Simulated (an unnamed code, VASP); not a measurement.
# Zr2CO2 (twisted Zr2CO2 MXene bilayer, 38.21 deg): VASP beside the unnamed code

One calculation is typed for both programs; each brings its own data sets. How far apart do they land? The cell is taken from a series of runs on this material, whose earlier steps may have relaxed, scaled, displaced or heated it; both programs get it as it stands.

Calculated with the unnamed code; plane waves, with VASP 6.6.1 beside it; revPBE with D4.

### Step 1. The starting structure

The cell holds 70 atoms: 14 C, 28 Zr and 28 O. Its edges and angles: a = 8.757 Å, b = 8.757 Å, c = 26.080 Å, α = 90.0°, β = 90.0°, γ = 120.0°. It derives from Zr2CO2 (Zr2CO2 MXene). As first built, before any earlier steps moved the atoms or strained the cell (in the runner's words): Zr2CO2 MXene (a = 3.31 A) under Zr2CO2 MXene (a = 3.31 A), bilayer, commensurate cell of 7 unit cells a layer, twist 38.21 deg; facing atoms 2.88 A apart;; flat layers, displaced by a Gaussian of 0.01 A. Vacuum lies along c.

### Step 2. The unnamed code: single point, revPBE with D4

The unnamed code runs on its default PAW (the set named soft_2) files.

With cell and atoms fixed, the geometry can't cause a difference; cores, projectors, grids and the points listed under the comparison can.

Contents of input.yaml:

```yaml
crystal:
  lattice:
    - [8.7574, 0.0, 0.0]
    - [-4.3787, 7.58413, 0.0]
    - [0.0, 0.0, 26.08]
  atoms:
    - { symbol: C, position: [4.0e-05, 0.00038, 0.3576] }
    - { symbol: Zr, position: [0.19049, 0.23788, 0.41086] }
    - { symbol: Zr, position: [0.238, 0.04774, 0.30413] }
    - { symbol: O, position: [0.23885, 0.04713, 0.44545] }
    - { symbol: O, position: [0.1905, 0.23845, 0.26919] }
    - { symbol: C, position: [0.1427, 0.42906, 0.35758] }
    - { symbol: Zr, position: [0.33352, 0.66692, 0.41097] }
    - { symbol: Zr, position: [0.38098, 0.47653, 0.30414] }
    - { symbol: O, position: [0.37959, 0.47567, 0.44568] }
    - { symbol: O, position: [0.33335, 0.66692, 0.26913] }
    - { symbol: C, position: [0.28608, 0.85743, 0.35747] }
    - { symbol: Zr, position: [0.47683, 0.0958, 0.41059] }
    - { symbol: Zr, position: [0.52382, 0.90502, 0.30433] }
    - { symbol: O, position: [0.52446, 0.90542, 0.4459] }
    - { symbol: O, position: [0.47635, 0.09563, 0.26917] }
    - { symbol: C, position: [0.42858, 0.28611, 0.35748] }
    - { symbol: Zr, position: [0.61873, 0.52415, 0.41074] }
    - { symbol: Zr, position: [0.66675, 0.33363, 0.30407] }
    - { symbol: O, position: [0.6671, 0.3348, 0.4453] }
    - { symbol: O, position: [0.61919, 0.52422, 0.2692] }
    - { symbol: C, position: [0.57126, 0.71455, 0.35766] }
    - { symbol: Zr, position: [0.7622, 0.95303, 0.41151] }
    - { symbol: Zr, position: [0.80966, 0.76247, 0.30433] }
    - { symbol: O, position: [0.80935, 0.76234, 0.44595] }
    - { symbol: O, position: [0.76198, 0.95264, 0.26925] }
    - { symbol: C, position: [0.71443, 0.14328, 0.35759] }
    - { symbol: Zr, position: [0.90523, 0.38187, 0.41088] }
    - { symbol: Zr, position: [0.9524, 0.19071, 0.30432] }
    - { symbol: O, position: [0.95271, 0.19132, 0.44597] }
    - { symbol: O, position: [0.9048, 0.38131, 0.26914] }
    - { symbol: C, position: [0.85749, 0.57215, 0.35764] }
    - { symbol: Zr, position: [0.04749, 0.80948, 0.41109] }
    - { symbol: Zr, position: [0.09547, 0.61937, 0.30422] }
    - { symbol: O, position: [0.09573, 0.61978, 0.44621] }
    - { symbol: O, position: [0.04752, 0.8098, 0.26918] }
    - { symbol: C, position: [0.74021, 0.74169, 0.63086] }
    - { symbol: Zr, position: [0.50198, 0.55087, 0.68416] }
    - { symbol: Zr, position: [0.54952, 0.78914, 0.57732] }
    - { symbol: O, position: [0.54943, 0.789, 0.71919] }
    - { symbol: O, position: [0.50359, 0.55177, 0.54276] }
    - { symbol: C, position: [0.597, 0.02684, 0.63084] }
    - { symbol: Zr, position: [0.359, 0.83648, 0.68414] }
    - { symbol: Zr, position: [0.40614, 0.07461, 0.5778] }
    - { symbol: O, position: [0.40656, 0.07458, 0.7192] }
    - { symbol: O, position: [0.35849, 0.83663, 0.54255] }
    - { symbol: C, position: [0.31126, 0.5985, 0.63064] }
    - { symbol: Zr, position: [0.07316, 0.4081, 0.68408] }
    - { symbol: Zr, position: [0.1209, 0.64603, 0.57698] }
    - { symbol: O, position: [0.1209, 0.64621, 0.71916] }
    - { symbol: O, position: [0.07314, 0.40769, 0.54237] }
    - { symbol: C, position: [0.45406, 0.31286, 0.63096] }
    - { symbol: Zr, position: [0.21624, 0.12256, 0.68426] }
    - { symbol: Zr, position: [0.26411, 0.36103, 0.57748] }
    - { symbol: O, position: [0.26368, 0.36053, 0.71918] }
    - { symbol: O, position: [0.21595, 0.12332, 0.54286] }
    - { symbol: C, position: [0.16833, 0.88417, 0.63074] }
    - { symbol: Zr, position: [0.93061, 0.69402, 0.68409] }
    - { symbol: Zr, position: [0.97812, 0.93206, 0.57739] }
    - { symbol: O, position: [0.97814, 0.93194, 0.71922] }
    - { symbol: O, position: [0.93043, 0.69369, 0.54239] }
    - { symbol: C, position: [0.88286, 0.45546, 0.63081] }
    - { symbol: Zr, position: [0.64491, 0.26521, 0.68425] }
    - { symbol: Zr, position: [0.69274, 0.50307, 0.57758] }
    - { symbol: O, position: [0.69241, 0.50332, 0.71918] }
    - { symbol: O, position: [0.64416, 0.26407, 0.54309] }
    - { symbol: C, position: [0.02552, 0.16998, 0.63073] }
    - { symbol: Zr, position: [0.78753, 0.9793, 0.68411] }
    - { symbol: Zr, position: [0.83523, 0.21711, 0.57741] }
    - { symbol: O, position: [0.83525, 0.21755, 0.71921] }
    - { symbol: O, position: [0.78728, 0.97896, 0.54216] }
kpoints:
  mp_grid: { grid: [3, 3, 1] }
hamiltonian:
  xc: revpbe
  dispersion: d4
scf:
  occupations: { method: fermi_dirac, width: 0.025 }
output:
  forces: true
  eigenvalues: true
```

Started as:

```bash
$ dft run input.yaml --threads 4 --pin off --max-ram 15872MiB --backend cpu --events-out ev --progress --plain --runs-dir out
```

Numbers of over 12 decimals in the logs are rounded to 6 here.

What it wrote:

```text
Engine: dft, aarch64-unknown-linux-gnu
Pseudopotentials: kind: paw
Pseudopotential: C, paw, valence charge 4, recommended cutoff 420 eV (normal), C.paw
Pseudopotential: Zr, paw, valence charge 12, recommended cutoff 420 eV (normal), Zr.paw
Pseudopotential: O, paw, valence charge 6, recommended cutoff 420 eV (normal), O.paw
Functional definition: revPBE
  parameter kappa = 1.245
  parameter beta = 0.066725
  exchange = pbe_x(kappa = kappa, mu = beta*pi^2/3)
  correlation = pbe_c(beta = beta)
Crystal: 70 atoms, lattice volume = 1732.162 Å³
Basis set: ecut = 420 eV, 33921 PW (Γ), exchange–correlation on 120×120×360 points (8 copies of the dense FFT grid, shifted against one another)
Bands: 350, of which v1, the nominal top of the filled ones, is band 280 counted from 1 (279 counted from 0)
Symmetry: 1 space group operations
Space group: P1 (ITA 1), of the structure as read, at distance tolerance 1.2e-4 Å
k-points: 5 of 9 (time reversal used)
Non-local potential: C, projectors of the file, l = 0: 2, l = 1: 2, l = 2: 1
Non-local potential: Zr, projectors of the file, l = 0: 3, l = 1: 2, l = 2: 2, l = 3: 2
Non-local potential: O, projectors of the file, l = 0: 2, l = 1: 2, l = 2: 1
PAW form: soft (Blöchl's): semilocal exchange-correlation on the pseudo side does not see the compensation charge
PAW frozen core: C, regenerated for the run's functional, and the local potential with it (the file was generated under x = pbe(κ = 0.804, μ = 0.219515), c = pbe(β = 0.066725))
PAW frozen core: Zr, regenerated for the run's functional, and the local potential with it (the file was generated under x = pbe(κ = 0.804, μ = 0.219515), c = pbe(β = 0.066725))
PAW frozen core: O, regenerated for the run's functional, and the local potential with it (the file was generated under x = pbe(κ = 0.804, μ = 0.219515), c = pbe(β = 0.066725))
PAW one-centre angular grid: C, 110 points (default); XC on 64 Gauss nodes
PAW one-centre angular grid: Zr, 590 points (default); XC on 64 Gauss nodes
PAW one-centre angular grid: O, 110 points (default); XC on 64 Gauss nodes
Initial density: superposition of atomic densities (neutral atoms: chi_scale 0, normalization atom), corrected by the library's trained network
Initial wavefunctions: pseudopotential atomic-orbital guess
Functional: x = revpbe(κ = 1.245, μ = 0.219515), c = pbe(β = 0.066725)
SCF iter   1: F=—  HF=-136841.550397 eV  |F-HF|=—  |Δ(HF+E_count)|=         —  Δρ=4.51e-3  dr2=8.16e-1  ethr=1.77e-3  ⟨swp⟩=7.0  Hψ=7292  notcnv=0  defer=178
preconditioner: auto → Resta (q_TF=auto, 2.260 Å⁻¹)  ε∞=3.9  [insulator: Δε(μ)=1.193 eV  Ē_g=9.528 eV  σ=0.025 eV  W_gap=1.00  n_scr=348 (ndim 8)  ℏωp=16.4 eV  f_vac=0.458  D(μ)=0.00/eV (n_scr^D=0)  ε∞_Penn≈3.9  vacuum switching on, ρ_ref=6.6e-3 e/Å³]
SCF iter   2: F=—  HF=-136841.440610 eV  |F-HF|=—  |Δ(HF+E_count)|=   1.10e-1  Δρ=2.64e-3  dr2=1.41e-1  ethr=1.46e-4  ⟨swp⟩=2.2  Hψ=2794  notcnv=0  defer=272
SCF iter   3: F=—  HF=-136841.428086 eV  |F-HF|=—  |Δ(HF+E_count)|=   1.25e-2  Δρ=1.29e-3  dr2=4.65e-2  ethr=2.52e-5  ⟨swp⟩=2.0  Hψ=2352  notcnv=0  defer=147
automatic band count: iteration 3 solves 325 bands in place of 350: the levels show a gap, and the empty bands left out lie too high to hold charge; the band table lists the bands solved (type scf.n_extra_bands for more)
SCF iter   4: F=—  HF=-136841.430049 eV  |F-HF|=—  |Δ(HF+E_count)|=   1.96e-3  Δρ=8.56e-4  dr2=2.35e-2  ethr=8.30e-6  ⟨swp⟩=2.0  Hψ=2199  notcnv=0  defer=147
SCF iter   5: F=—  HF=-136841.429020 eV  |F-HF|=—  |Δ(HF+E_count)|=   1.03e-3  Δρ=1.90e-4  dr2=8.40e-4  ethr=4.20e-6  ⟨swp⟩=2.0  Hψ=2102  notcnv=0  defer=147
SCF iter   6: F=—  HF=-136841.429300 eV  |F-HF|=—  |Δ(HF+E_count)|=   2.79e-4  Δρ=1.26e-4  dr2=3.25e-4  ethr=1.50e-7  ⟨swp⟩=3.8  Hψ=3113  notcnv=0  defer=147
SCF iter   7: F=—  HF=-136841.429452 eV  |F-HF|=—  |Δ(HF+E_count)|=   1.52e-4  Δρ=3.11e-5  dr2=2.29e-5  ethr=5.80e-8  ⟨swp⟩=2.0  Hψ=2234  notcnv=0  defer=147
SCF iter   8: F=—  HF=-136841.430949 eV  |F-HF|=—  |Δ(HF+E_count)|=   1.50e-3  Δρ=1.23e-5  dr2=3.03e-6  ethr=4.10e-9  ⟨swp⟩=2.0  Hψ=2597  notcnv=0  defer=147
SCF iter   9: F=—  HF=-136841.430951 eV  |F-HF|=—  |Δ(HF+E_count)|=   2.12e-6  Δρ=5.96e-6  dr2=9.61e-7  ethr=5.40e-10  ⟨swp⟩=2.2  Hψ=2399  notcnv=0  defer=147
SCF iter  10: F=-136841.430951 eV  HF=-136841.430951 eV  |F-HF|=4.75e-8  |Δ(HF+E_count)|=   2.50e-8  Δρ=1.91e-6  dr2=6.76e-8  ethr=1.79e-11  ⟨swp⟩=13.0  Hψ=8359  notcnv=0
SCF 1 converged in 10 iterations: F = -136841.430951 eV  dr2 = 6.76e-8
  greatest PAW one-centre occupation: 0.995 electrons in one spin orbital (limit 2), on the Zr atom at site 11 (counted from 0), in its partial waves of l = 0
SCF converged after 10 iterations
Free energy (F): -136841.430951 eV
Harris-Foulkes:  -136841.430951 eV  (|F-HF|=4.75e-8)
[...]
k-point 2: bands = [... 276 lower, 3.1122, 3.2705, 3.5360, 3.5507, 5.1709, 5.1774, 5.2166, 5.2632, ... 41 higher]
  k-point 4: bands = [... 276 lower, 3.1121, 3.2703, 3.5359, 3.5506, 5.1710, 5.1777, 5.2178, 5.2632, ... 41 higher]
```

Wall time 2.7 min (4 threads of Arm Neoverse V1, shared host); peak memory 9.6 GiB.

### Step 3. VASP: single point, revPBE with D4

The same cell, functional, mesh and smearing now go to VASP, with its own data sets.

Lines of VASP's logs that name or quote its potential files are left out.

Contents of INCAR:

```
SYSTEM = Zr2CO2
PREC = Accurate
ENCUT = 520
EDIFF = 1E-06
NELM = 120
ISMEAR = -1
SIGMA = 0.025
LREAL = Auto
ALGO = Normal
GGA = RE
IVDW = 13
NBANDS = 336
LASPH = .TRUE.
LORBIT = 11
LWAVE = .FALSE.
LCHARG = .FALSE.
ISIF = 2
GGA_COMPAT = .FALSE.
EFERMI = MIDGAP
KPAR = 4
```

Contents of POSCAR:

```
Zr2CO2
1.0
    8.7574000000      0.0000000000      0.0000000000
   -4.3787000000      7.5841300000      0.0000000000
    0.0000000000      0.0000000000     26.0800000000
C Zr O
14 28 28
Direct
    0.0000400000      0.0003800000      0.3576000000
    0.1427000000      0.4290600000      0.3575800000
    0.2860800000      0.8574300000      0.3574700000
    0.4285800000      0.2861100000      0.3574800000
    0.5712600000      0.7145500000      0.3576600000
    0.7144300000      0.1432800000      0.3575900000
    0.8574900000      0.5721500000      0.3576400000
    0.7402100000      0.7416900000      0.6308600000
    0.5970000000      0.0268400000      0.6308400000
    0.3112600000      0.5985000000      0.6306400000
    0.4540600000      0.3128600000      0.6309600000
    0.1683300000      0.8841700000      0.6307400000
    0.8828600000      0.4554600000      0.6308100000
    0.0255200000      0.1699800000      0.6307300000
    0.1904900000      0.2378800000      0.4108600000
    0.2380000000      0.0477400000      0.3041300000
    0.3335200000      0.6669200000      0.4109700000
    0.3809800000      0.4765300000      0.3041400000
    0.4768300000      0.0958000000      0.4105900000
    0.5238200000      0.9050200000      0.3043300000
    0.6187300000      0.5241500000      0.4107400000
    0.6667500000      0.3336300000      0.3040700000
    0.7622000000      0.9530300000      0.4115100000
    0.8096600000      0.7624700000      0.3043300000
    0.9052300000      0.3818700000      0.4108800000
    0.9524000000      0.1907100000      0.3043200000
    0.0474900000      0.8094800000      0.4110900000
    0.0954700000      0.6193700000      0.3042200000
    0.5019800000      0.5508700000      0.6841600000
    0.5495200000      0.7891400000      0.5773200000
    0.3590000000      0.8364800000      0.6841400000
    0.4061400000      0.0746100000      0.5778000000
    0.0731600000      0.4081000000      0.6840800000
    0.1209000000      0.6460300000      0.5769800000
    0.2162400000      0.1225600000      0.6842600000
    0.2641100000      0.3610300000      0.5774800000
    0.9306100000      0.6940200000      0.6840900000
    0.9781200000      0.9320600000      0.5773900000
    0.6449100000      0.2652100000      0.6842500000
    0.6927400000      0.5030700000      0.5775800000
    0.7875300000      0.9793000000      0.6841100000
    0.8352300000      0.2171100000      0.5774100000
    0.2388500000      0.0471300000      0.4454500000
    0.1905000000      0.2384500000      0.2691900000
    0.3795900000      0.4756700000      0.4456800000
    0.3333500000      0.6669200000      0.2691300000
    0.5244600000      0.9054200000      0.4459000000
    0.4763500000      0.0956300000      0.2691700000
    0.6671000000      0.3348000000      0.4453000000
    0.6191900000      0.5242200000      0.2692000000
    0.8093500000      0.7623400000      0.4459500000
    0.7619800000      0.9526400000      0.2692500000
    0.9527100000      0.1913200000      0.4459700000
    0.9048000000      0.3813100000      0.2691400000
    0.0957300000      0.6197800000      0.4462100000
    0.0475200000      0.8098000000      0.2691800000
    0.5494300000      0.7890000000      0.7191900000
    0.5035900000      0.5517700000      0.5427600000
    0.4065600000      0.0745800000      0.7192000000
    0.3584900000      0.8366300000      0.5425500000
    0.1209000000      0.6462100000      0.7191600000
    0.0731400000      0.4076900000      0.5423700000
    0.2636800000      0.3605300000      0.7191800000
    0.2159500000      0.1233200000      0.5428600000
    0.9781400000      0.9319400000      0.7192200000
    0.9304300000      0.6936900000      0.5423900000
    0.6924100000      0.5033200000      0.7191800000
    0.6441600000      0.2640700000      0.5430900000
    0.8352500000      0.2175500000      0.7192100000
    0.7872800000      0.9789600000      0.5421600000
```

Contents of KPOINTS:

```
Automatic mesh
0
Gamma
3 3 1
0 0 0
```

PAW data sets: C, Zr_sv and O (PBE family, release 64).

Started as:

```bash
$ mpirun -np 8 vasp_std
```

What it wrote:

```text
[banner, memory and clock lines left out]
running    8 mpi-ranks, on    1 nodes
[...]
|                                                                             |
|           W    W    AA    RRRRR   N    N  II  N    N   GGGG   !!!           |
|           W    W   A  A   R    R  NN   N  II  NN   N  G    G  !!!           |
|           W    W  A    A  R    R  N N  N  II  N N  N  G       !!!           |
|           W WW W  AAAAAA  RRRRR   N  N N  II  N  N N  G  GGG   !            |
|           WW  WW  A    A  R   R   N   NN  II  N   NN  G    G                |
|           W    W  A    A  R    R  N    N  II  N    N   GGGG   !!!           |
|                                                                             |
|     For optimal performance we recommend to set                             |
|       NCORE = 2 up to number-of-cores-per-socket                            |
|     NCORE specifies how many cores store one orbital (NPAR=cpu/NCORE).      |
|     This setting can greatly improve the performance of VASP for DFT.       |
[...]
|                                                                             |
|     You enforced a specific xc type in the INCAR file but a different       |
|     [... a line on the potential file left out ...]
|     I HOPE YOU KNOW WHAT YOU ARE DOING!                                     |
|                                                                             |

 LDA part: xc-table for (Slater+PW92), standard interpolation
 POSCAR, INCAR and KPOINTS ok, starting setup
[...]
entering main loop
       N       E                     dE             d eps       ncg     rms          rms(c)
DAV:   1     0.652814853213E+04    0.65281E+04   -0.28836E+05  3504   0.155E+03
DAV:   2    -0.144633904074E+02   -0.65426E+04   -0.63454E+04  4072   0.463E+02
DAV:   3    -0.695687042072E+03   -0.68122E+03   -0.67361E+03  4288   0.138E+02
DAV:   4    -0.764592497781E+03   -0.68905E+02   -0.68819E+02  5952   0.373E+01
[...]
DAV:  25    -0.637941071977E+03   -0.51580E-05   -0.28963E-07  2376   0.592E-04    0.360E-04
DAV:  26    -0.637941074503E+03   -0.25268E-05   -0.17421E-07  2352   0.419E-04    0.239E-04
DAV:  27    -0.637941075268E+03   -0.76466E-06   -0.48821E-08  2264   0.298E-04
   1 F= -.66052542E+03 E0= -.66052542E+03  d E =-.399033E-09
```

Parts of OUTCAR (step 3):

```text
 POSITION                                       TOTAL-FORCE (eV/Angst)
 -----------------------------------------------------------------------------------
     -0.00131      0.00288      9.32621         0.009939     -0.007541      0.026442
     -0.62904      3.25405      9.32569         0.013521     -0.008958     -0.008238
     -1.24911      6.50286      9.32282        -0.005623     -0.016288      0.014873
      2.50046      2.16990      9.32308        -0.002489     -0.005618      0.005124
      1.87395      5.41924      9.32777         0.002915     -0.002594      0.001979
      5.62917      1.08665      9.32595         0.010190      0.011225      0.006026
      5.00411      4.33926      9.32725         0.001024     -0.007289     -0.012504
      3.23468      5.62507     16.45283         0.010560     -0.005165     -0.018378
      5.11064      0.20356     16.45231         0.005833     -0.011338     -0.010884
      0.10518      4.53910     16.44709         0.012391      0.006905      0.006728
      2.60646      2.37277     16.45544         0.016157      0.007366     -0.029086
     -2.39738      6.70566     16.44970        -0.012948      0.009558     -0.003024
      5.73724      3.45427     16.45152        -0.002610      0.007431     -0.029210
     -0.52080      1.28915     16.44944        -0.007890     -0.005504      0.005223
[...]
-----------------------------------------------------------------------------------
    total drift:                               -0.001476     -0.037547     -0.040283

  FREE ENERGIE OF THE ION-ELECTRON SYSTEM (eV)
  ---------------------------------------------------
  free  energy   TOTEN  =      -660.5254217494 eV

  energy  without entropy=     -660.5254217490  energy(sigma->0) =     -660.52542175
```

### Step 4. Comparison

Known differences besides the potentials themselves: the cutoff is 420 eV in the unnamed code and 520 eV in VASP (PREC = Accurate, projectors in real space); the unnamed code makes its cores anew for this functional, VASP keeps those of its PBE data sets. Total energies have different zeros and are not compared.

Compared:

| quantity | unnamed code | VASP | difference |
| --- | --- | --- | --- |
| gap on the k mesh (eV) | 1.112 | 1.110 | +0.002 |

Forces on 10 of the 70 atoms, those with the largest forces and the largest differences (eV/Å; atoms numbered as in POSCAR):

```
atom         unnamed x, y, z            VASP x, y, z
 O43   0.100, -0.087, -0.243   0.105, -0.087, -0.222
 O45  -0.106, -0.102, -0.197  -0.106, -0.101, -0.173
 O47    0.052, 0.023, -0.145    0.050, 0.022, -0.120
 O49   -0.028, 0.111, -0.297   -0.030, 0.115, -0.274
 O55    0.018, 0.019, -0.044    0.018, 0.018, -0.020
 O57  -0.004, -0.010, -0.007   -0.004, -0.009, 0.017
 O58     0.121, 0.063, 0.197     0.120, 0.062, 0.177
 O60   -0.074, -0.013, 0.146   -0.075, -0.012, 0.125
 O64    -0.097, 0.104, 0.232    -0.098, 0.102, 0.211
 O68    0.012, -0.118, 0.302    0.009, -0.119, 0.280
```

The forces differ by 8.3 meV/Å r.m.s., which is 15.7 % of the r.m.s. force of 0.053 eV/Å (both taken over all components). A gap on the mesh is an upper bound, since the band edges may lie between its points. Where the cell holds vacuum, a pressure given here is an average over it and none of the material.

### Step 5. Results

| Quantity | Value |
| --- | --- |
| r.m.s. force difference (single point, revPBE with D4) | 8.3 meV/Å |

**Reading.** The r.m.s. force difference is 8.3 meV/Å (single point, revPBE with D4), within the 12 meV/Å picked in this series as the mark of a large difference. How closely two codes agree says nothing of how well the functional describes the real material.

[Lines on the potential files, build, host, timing and source positions are cut from VASP's logs without a mark.]

[Logs are printed without paths, hosts, clocks, repeated set-up lines and the standing remarks that a program may print on its own settings, such as how far it seeks lower states.]

[Hosts, paths, dates, database ids (printed as entryN), source tags and the programs' standing remarks are cut or masked in the printed files.]

[VASP runs that did not converge can be left out without a line of their own.]
